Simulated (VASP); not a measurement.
All values below come from revPBE GGA, VASP's PBE PAW potentials (set 64) (plane waves; VASP 6.6.1).

A VASP calculation is set up with these files.

File KPOINTS:
```
Automatic mesh
0
Gamma
6 6 6
0 0 0
```

POSCAR:
```
Li2S
1
    0.0000000000     2.8738224029     2.8738224029
    2.8738224029     0.0000000000     2.8738224029
    2.8738224029     2.8738224029     0.0000000000
Li S
2 1
Direct
  0.2500000000   0.2500000000   0.2500000000
  0.7500000000   0.7500000000   0.7500000000
  0.0000000000   1.0000000000   1.0000000000
```

**INCAR**
```
SYSTEM = Li2S
PREC = Accurate; ENCUT = 520; LREAL = F
LASPH = T
EDIFF = 1E-6; NELM = 100; ALGO = Normal
ISMEAR = 0; SIGMA = 0.05
GGA = RE
IBRION = 2; NSW = 60; ISIF = 3
EDIFFG = -0.02
LWAVE = F; LCHARG = F
```

POTCAR, in this order: Li_sv S (PBE.64 set). Program: vasp_std.

Output

**OSZICAR**
```
       N       E                     dE             d eps       ncg     rms          rms(c)
DAV:   1     0.428849753397E+02    0.42885E+02   -0.54724E+03   320   0.115E+03
DAV:   2    -0.473403175089E+01   -0.47619E+02   -0.45764E+02   382   0.210E+02
DAV:   3    -0.115373845991E+02   -0.68034E+01   -0.67901E+01   576   0.584E+01
DAV:   4    -0.117471591602E+02   -0.20977E+00   -0.20968E+00   462   0.133E+01
DAV:   5    -0.117531295975E+02   -0.59704E-02   -0.59699E-02   494   0.177E+00    0.436E+00
DAV:   6    -0.114521109613E+02    0.30102E+00   -0.67896E-01   342   0.380E+00    0.337E+00
DAV:   7    -0.114448882216E+02    0.72227E-02   -0.20526E-01   442   0.236E+00    0.196E+00
DAV:   8    -0.114625949326E+02   -0.17707E-01   -0.44790E-02   398   0.142E+00    0.607E-01
DAV:   9    -0.114618948932E+02    0.70004E-03   -0.19950E-03   440   0.267E-01    0.271E-01
DAV:  10    -0.114631033500E+02   -0.12085E-02   -0.36013E-03   350   0.357E-01    0.201E-01
DAV:  11    -0.114630772092E+02    0.26141E-04   -0.16244E-04   434   0.921E-02    0.647E-02
DAV:  12    -0.114630913574E+02   -0.14148E-04   -0.22197E-05   362   0.319E-02    0.122E-02
DAV:  13    -0.114630938939E+02   -0.25365E-05   -0.10214E-05   428   0.186E-02    0.101E-02
DAV:  14    -0.114630938055E+02    0.88428E-07   -0.24613E-07   302   0.518E-03
   1 F= -.11463094E+02 E0= -.11463094E+02  d E =-.114631E+02
       N       E                     dE             d eps       ncg     rms          rms(c)
DAV:   1    -0.114650570708E+02   -0.19632E-02   -0.26822E-02   326   0.121E+00    0.297E-01
DAV:   2    -0.114638984872E+02    0.11586E-02   -0.44686E-03   394   0.504E-01    0.131E-01
DAV:   3    -0.114637117786E+02    0.18671E-03   -0.67246E-04   354   0.160E-01    0.734E-02
DAV:   4    -0.114636952244E+02    0.16554E-04   -0.32226E-05   478   0.447E-02    0.398E-02
DAV:   5    -0.114636895500E+02    0.56744E-05   -0.11613E-05   602   0.295E-02    0.138E-02
DAV:   6    -0.114636899716E+02   -0.42160E-06   -0.84443E-07   234   0.103E-02
   2 F= -.11463690E+02 E0= -.11463690E+02  d E =-.596166E-03
```

### OUTCAR
```
------------------------ aborting loop because EDIFF is reached ----------------------------------------
  FORCE on cell =-STRESS in cart. coord.  units (eV):
  Direction    XX          YY          ZZ          XY          YZ          ZX
  --------------------------------------------------------------------------------------
  Total        0.0533419      0.0533419      0.0533419      0.0000000      0.0000000      0.0000000
  in kB        1.7889846      1.7889846      1.7889846      0.0000000      0.0000000      0.0000000
  external PRESSURE =       1.7889846 kB  Pullay stress =       0.0000000 kB
  volume of cell :       47.77
      direct lattice vectors                 reciprocal lattice vectors
     0.000000000  2.879922725  2.879922725    -0.173615769  0.173615769  0.173615769
     2.879922725 -0.000000000  2.879922725     0.173615769 -0.173615769  0.173615769
     2.879922725  2.879922725 -0.000000000     0.173615769  0.173615769 -0.173615769
 POSITION                                       TOTAL-FORCE (eV/Angst)
 -----------------------------------------------------------------------------------
      1.43996      1.43996      1.43996        -0.000000     -0.000000     -0.000000
      4.31988      4.31988      4.31988         0.000000      0.000000      0.000000
      0.00000      2.87992      2.87992         0.000000      0.000000     -0.000000
 -----------------------------------------------------------------------------------
    total drift:                                0.000000      0.000000      0.000000
  FREE ENERGIE OF THE ION-ELECTRON SYSTEM (eV)
  ---------------------------------------------------
  free  energy   TOTEN  =       -11.4636899716 eV

  energy  without entropy=      -11.4636899716  energy(sigma->0) =      -11.46368997

 reached required accuracy - stopping structural energy minimisation
```
(Selected blocks of OUTCAR.)

### CONTCAR
```
Li2S
   1.00000000000000
     0.0000000000000000    2.8799227250907160    2.8799227250907160
     2.8799227250907160   -0.0000000000000000    2.8799227250907160
     2.8799227250907160    2.8799227250907160   -0.0000000000000000
  Li              S
     2     1
Direct
     0.2500000000000000    0.2500000000000000    0.2500000000000000
     0.7500000000000000    0.7500000000000000    0.7500000000000000
     1.0000000000000000    0.0000000000000000    0.0000000000000000
```

The compound is Li2S in the antifluorite structure. This run relaxes it. Symmetry was kept, so distortions that lower it aren't found. The start is the result of an earlier pass.
